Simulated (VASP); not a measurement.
Computed with PBE GGA, VASP's PBE PAW potentials (set 64) (plane waves; VASP).

The input files of a VASP run:

### POSCAR
```
Ga32As32H
1
   11.5222104212    -0.0000000000    -0.0000000000
   -0.0000000000    11.5222104212     0.0000000000
    0.0000000000     0.0000000000    11.5222104212
Ga As H
32 32 1
Direct
  0.5000000000   0.0000000000   0.0000000000
  0.7500000000   0.2500000000   0.0000000000
  0.7500000000   0.0000000000   0.2500000000
  0.0000000000   0.0000000000   0.0000000000
  0.2500000000   0.2500000000   0.0000000000
  0.5000000000   0.5000000000   0.0000000000
  0.7500000000   0.7500000000   0.0000000000
  0.2500000000   0.0000000000   0.2500000000
  0.5017910000   0.2543520000   0.2512100000
  0.7500000000   0.5000000000   0.2500000000
  0.5000000000   0.0000000000   0.5000000000
  0.7500000000   0.2500000000   0.5000000000
  0.7500000000   0.0000000000   0.7500000000
  0.0000000000   0.5000000000   0.0000000000
  0.2500000000   0.7500000000   0.0000000000
  0.0000000000   0.2500000000   0.2500000000
  0.2496410000   0.5003870000   0.2506770000
  0.5000000000   0.7500000000   0.2500000000
  0.0000000000   0.0000000000   0.5000000000
  0.2457750000   0.2465610000   0.4977460000
  0.4981490000   0.5003530000   0.4965860000
  0.7500000000   0.7500000000   0.5000000000
  0.2500000000   0.0000000000   0.7500000000
  0.5000000000   0.2500000000   0.7500000000
  0.7500000000   0.5000000000   0.7500000000
  0.0000000000   0.7500000000   0.2500000000
  0.0000000000   0.5000000000   0.5000000000
  0.2500000000   0.7500000000   0.5000000000
  0.0000000000   0.2500000000   0.7500000000
  0.2500000000   0.5000000000   0.7500000000
  0.5000000000   0.7500000000   0.7500000000
  0.0000000000   0.7500000000   0.7500000000
  0.6250000000   0.1250000000   0.1250000000
  0.8750000000   0.3750000000   0.1250000000
  0.8750000000   0.1250000000   0.3750000000
  0.1250000000   0.1250000000   0.1250000000
  0.3774170000   0.3754320000   0.1219760000
  0.6250000000   0.6250000000   0.1250000000
  0.8750000000   0.8750000000   0.1250000000
  0.3780130000   0.1259340000   0.3746050000
  0.6207370000   0.3718100000   0.3762860000
  0.8750000000   0.6250000000   0.3750000000
  0.6250000000   0.1250000000   0.6250000000
  0.8750000000   0.3750000000   0.6250000000
  0.8750000000   0.1250000000   0.8750000000
  0.1250000000   0.6250000000   0.1250000000
  0.3750000000   0.8750000000   0.1250000000
  0.1255950000   0.3750950000   0.3750590000
  0.3708880000   0.6223310000   0.3729020000
  0.6250000000   0.8750000000   0.3750000000
  0.1250000000   0.1250000000   0.6250000000
  0.3781380000   0.3706690000   0.6216780000
  0.6250000000   0.6250000000   0.6250000000
  0.8750000000   0.8750000000   0.6250000000
  0.3750000000   0.1250000000   0.8750000000
  0.6250000000   0.3750000000   0.8750000000
  0.8750000000   0.6250000000   0.8750000000
  0.1250000000   0.8750000000   0.3750000000
  0.1250000000   0.6250000000   0.6250000000
  0.3750000000   0.8750000000   0.6250000000
  0.1250000000   0.3750000000   0.8750000000
  0.3750000000   0.6250000000   0.8750000000
  0.6250000000   0.8750000000   0.8750000000
  0.1250000000   0.8750000000   0.8750000000
  0.3730730000   0.3734040000   0.3773570000
```

**KPOINTS**
```
Regular mesh
0
Gamma
 1 1 1
```

**INCAR**
```
SYSTEM = Ga32As32H
PREC = Normal
ENCUT = 400
EDIFF = 1E-5
NELM = 100
ALGO = Fast
LREAL = Auto
LASPH = .TRUE.
ISMEAR = 0
SIGMA = 0.05
GGA = PE
LMAXMIX = 4
LWAVE = .FALSE.
LCHARG = .FALSE.
NELMIN = 4
ISYM = 0
NELECT = 260.0
IBRION = 2
ISIF = 2
NSW = 60
EDIFFG = -0.03
```

POTCAR, in this order: Ga As H (PBE.64 set). Program: vasp_gam.

The cell is charged, with a uniform compensating background. The supercell is sampled at Γ alone, which is coarse: total energies, pressure and levels can be off, energies of defects by several tenths of an eV.

Q: What does the run give for the energy per atom (σ→0)?

A: 
| Property | Result |
|---|---|
| energy per atom (σ→0) | -3.895 eV/atom |

**OSZICAR**
```
...
RMM:   4    -0.253184927800E+03   -0.80145E-08   -0.89430E-08    53   0.151E-03
  13 F= -.25318493E+03 E0= -.25318493E+03  d E =-.204254E-02
       N       E                     dE             d eps       ncg     rms          rms(c)
DAV:   1    -0.253185537905E+03   -0.61011E-03   -0.45800E-02   326   0.403E-01    0.747E-02
RMM:   2    -0.253185760385E+03   -0.22248E-03   -0.27863E-03   326   0.968E-02    0.243E-02
RMM:   3    -0.253185803011E+03   -0.42626E-04   -0.43913E-04   337   0.386E-02    0.154E-02
RMM:   4    -0.253185805059E+03   -0.20479E-05   -0.60595E-05   270   0.149E-02
  14 F= -.25318581E+03 E0= -.25318581E+03  d E =-.877259E-03
```

The cell is a supercell with a defect, built from GaAs (zinc blende): H_i (interstitial hydrogen), charge -3. This is not a bound charge state of the defect: hydrogen takes up one of the three added electrons, and the other two fill the bottom of the host's conduction band. The run is not spin-polarised, so no state with unpaired spins was tried.
